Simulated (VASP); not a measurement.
LaAlO₃ (cubic perovskite): the band gap from VASP (plane waves, PAW) at several levels of theory. Gaps are without spin-orbit coupling. Each level names its cell: its own relaxed one, PBE's, or the starting one. A gap is the smallest over the k-mesh and a band path; hybrids may have named points in place of the path, and GW has the mesh alone.

```
level                band gap (eV)
-------------------  -------------
LDA (own cell)                3.49
PBE (starting cell)           3.49
PBEsol (own cell)             3.43
SCAN (own cell)               4.02
r2SCAN (own cell)             4.01
```

The cell of the LDA (own cell) run:

```
AlLaO3
1.0
    3.74152     0.00000     0.00000
    0.00000     3.74152     0.00000
    0.00000     0.00000     3.74152
La Al O
1 1 3
Direct
  0.00000   0.00000   0.00000
  0.50000   0.50000   0.50000
  0.50000   0.00000   0.50000
  0.00000   0.50000   0.50000
  0.50000   0.50000   0.00000
```

Only levels that ran to the end are used. Left out are those held back, those with too coarse a band path, GW runs whose mesh misses a band edge, hybrids' fits of cells that aren't cubic and levels without matching references; a question may draw on a part of the rest.

The compound is LaAlO3 in the cubic perovskite structure, the ideal cubic form; the compound distorts at low or room temperature.
